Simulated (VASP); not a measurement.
Output of a VASP run:

### OSZICAR
```
...
DAV:  10    -0.375050690846E+02   -0.13467E-04   -0.41294E-05  2647   0.104E-01    0.217E-01
DAV:  11    -0.375052037384E+02   -0.13465E-03   -0.15103E-04  2532   0.103E-01    0.351E-01
DAV:  12    -0.375056065885E+02   -0.40285E-03   -0.41909E-04  2531   0.191E-01    0.595E-01
DAV:  13    -0.375057802938E+02   -0.17371E-03   -0.59271E-05  2302   0.509E-02    0.675E-01
DAV:  14    -0.375055622135E+02    0.21808E-03   -0.70174E-05  2114   0.618E-02    0.572E-01
DAV:  15    -0.375053496723E+02    0.21254E-03   -0.94423E-05  2017   0.560E-02    0.452E-01
DAV:  16    -0.375051209945E+02    0.22868E-03   -0.19894E-04  1986   0.727E-02    0.280E-01
DAV:  17    -0.375050026760E+02    0.11832E-03   -0.19337E-04  2085   0.687E-02    0.113E-01
DAV:  18    -0.375049834077E+02    0.19268E-04   -0.40310E-05  2289   0.335E-02    0.395E-02
DAV:  19    -0.375049805514E+02    0.28563E-05   -0.76045E-06  1981   0.166E-02    0.551E-03
DAV:  20    -0.375049805026E+02    0.48813E-07   -0.56919E-07  1028   0.685E-03
   2 F= -.17075598E+02 E0= -.17075598E+02  d E =0.572879E+00
       N       E                     dE             d eps       ncg     rms          rms(c)
DAV:   1    -0.438872210286E+02   -0.63822E+01   -0.54732E+01  2309   0.146E+02    0.138E+01
DAV:   2    -0.408597416201E+02    0.30275E+01   -0.13615E+01  2345   0.881E+01    0.596E+00
DAV:   3    -0.405362086311E+02    0.32353E+00   -0.92025E-01  2168   0.597E+00    0.370E+00
DAV:   4    -0.403715974307E+02    0.16461E+00   -0.19178E-01  2120   0.394E+00    0.918E-01
DAV:   5    -0.403576537450E+02    0.13944E-01   -0.34371E-02  2464   0.481E+00    0.348E-01
DAV:   6    -0.403570342355E+02    0.61951E-03   -0.11767E-02  2187   0.116E+00    0.136E-01
DAV:   7    -0.403569500422E+02    0.84193E-04   -0.59334E-04  2901   0.466E-01    0.695E-02
DAV:   8    -0.403569596697E+02   -0.96275E-05   -0.15396E-04  2148   0.125E-01    0.194E-02
DAV:   9    -0.403569616720E+02   -0.20023E-05   -0.59970E-06  2304   0.441E-02    0.667E-03
DAV:  10    -0.403569615222E+02    0.14982E-06   -0.11347E-06  1337   0.140E-02
   3 F= -.17849879E+02 E0= -.17849879E+02  d E =-.201403E+00
       N       E                     dE             d eps       ncg     rms          rms(c)
DAV:   1    -0.403235090309E+02    0.33453E-01   -0.13549E-02  2380   0.213E+00    0.226E-01
DAV:   2    -0.403226856222E+02    0.82341E-03   -0.45258E-03  2323   0.178E+00    0.893E-02
DAV:   3    -0.403225871485E+02    0.98474E-04   -0.16771E-04  2417   0.214E-01    0.501E-02
DAV:   4    -0.403225455515E+02    0.41597E-04   -0.99295E-05  1993   0.470E-02    0.109E-02
DAV:   5    -0.403225439619E+02    0.15896E-05   -0.65748E-06  2310   0.422E-02    0.868E-03
DAV:   6    -0.403225434740E+02    0.48785E-06   -0.22734E-06  1287   0.116E-02
   4 F= -.17850074E+02 E0= -.17850074E+02  d E =-.201598E+00
       N       E                     dE             d eps       ncg     rms          rms(c)
DAV:   1    -0.403172565797E+02    0.52874E-02   -0.55923E-02  1860   0.111E+00    0.168E-01
DAV:   2    -0.403175228130E+02   -0.26623E-03   -0.43074E-03  2360   0.486E-01    0.887E-02
DAV:   3    -0.403174774659E+02    0.45347E-04   -0.16356E-04  2344   0.135E-01    0.522E-02
DAV:   4    -0.403174655775E+02    0.11888E-04   -0.76372E-05  2579   0.766E-02    0.210E-02
DAV:   5    -0.403174654291E+02    0.14841E-06   -0.10971E-05  2147   0.340E-02    0.101E-02
DAV:   6    -0.403174652509E+02    0.17818E-06   -0.30079E-07  1238   0.510E-03
   5 F= -.17851321E+02 E0= -.17851321E+02  d E =-.124653E-02
```

### OUTCAR
```
------------------------ aborting loop because EDIFF is reached ----------------------------------------
  FORCE on cell =-STRESS in cart. coord.  units (eV):
  Direction    XX          YY          ZZ          XY          YZ          ZX
  --------------------------------------------------------------------------------------
  Total       22.4738951     22.4738951     22.4736072      0.0000000     -0.0000000      0.0000000
  in kB      300.1034973    300.1034973    300.0996535      0.0000000     -0.0000000      0.0000000
  external PRESSURE =       0.1022161 kB  Pullay stress =     300.0000000 kB
  volume of cell :      119.98
      direct lattice vectors                 reciprocal lattice vectors
    -2.484985188  2.484985188  4.857471652     0.000000000  0.201208443  0.102934209
     2.484985188 -2.484985188  4.857471652     0.201208443  0.000000000  0.102934209
     2.484985188  2.484985188 -4.857471652     0.201208443  0.201208443  0.000000000
 POSITION                                       TOTAL-FORCE (eV/Angst)
 -----------------------------------------------------------------------------------
      0.00000      0.00000      0.00000         0.000000      0.000000      0.000000
     -0.00000      2.48499      2.42874        -0.000000     -0.000000     -0.000000
      0.00000      0.00000      4.85747         0.000000      0.000000      0.000000
      2.48499     -0.00000      2.42874         0.000000      0.000000      0.000000
      1.19900      1.24249      6.07184         0.012274     -0.000000     -0.000000
      1.24249     -1.19900      3.64310         0.000000     -0.012274     -0.000000
      1.28598      1.24249      1.21437        -0.012274     -0.000000     -0.000000
      1.24249      3.68399     -1.21437         0.000000      0.012274     -0.000000
 -----------------------------------------------------------------------------------
    total drift:                               -0.000002     -0.000002     -0.000002
  FREE ENERGIE OF THE ION-ELECTRON SYSTEM (eV)
  ---------------------------------------------------
  free  energy   TOTEN  =       -40.3174652509 eV

  energy  without entropy=      -40.3174652509  energy(sigma->0) =      -40.31746525
  enthalpy is  TOTEN    =       -17.8513207866 eV   P V=       22.4661444643

 reached required accuracy - stopping structural energy minimisation
```
(Selected blocks of OUTCAR.)

POSCAR:
```
ZnSiP2
1
   -2.5273198375     2.5273198375     4.9408515150
    2.5273198375    -2.5273198375     4.9408515150
    2.5273198375     2.5273198375    -4.9408515150
Zn Si P
2 2 4
Direct
  0.0000000000   0.0000000000   0.0000000000
  0.7500000000   0.2500000000   0.5000000000
  0.5000000000   0.5000000000   0.0000000000
  0.2500000000   0.7500000000   0.5000000000
  0.8750000000   0.8652701368   0.4902701368
  0.1347298632   0.6250000000   0.0097298632
  0.3750000000   0.3847298632   0.5097298632
  0.6152701368   0.1250000000   0.9902701368
```

### Question
Reconstruct the remaining input files.

### Answer
Several could match; the one computed here: the input of the run itself, LDA (Ceperley-Alder, Perdew-Zunger), plane waves, VASP's LDA PAW potentials (set 64).

File KPOINTS:
```
Automatic mesh
0
G
  6 6 6
```

INCAR:
```
# general
SYSTEM  = ZnSiP2
PREC    = Accurate
ENCUT   = 500
LREAL   = .False.
LASPH   = .True.

# electronic loop
EDIFF   = 1E-6
NELM    = 100
ALGO    = Normal
LMAXMIX = 4

# smearing
ISMEAR  = 0
SIGMA   = 0.05

# ions
IBRION  = 2
NSW     = 40
ISIF    = 3
EDIFFG  = -0.02
PSTRESS = 300

# output
LWAVE   = .False.
LCHARG  = .False.
```

POTCAR, in this order: Zn Si P (LDA.64 set). Program: vasp_std.

Energy and stress use the plane-wave basis of the starting cell.

The compound is ZnSiP2 in the chalcopyrite structure. This run relaxes it under an external pressure of 30 GPa. Symmetry was kept, so distortions that lower it aren't found.
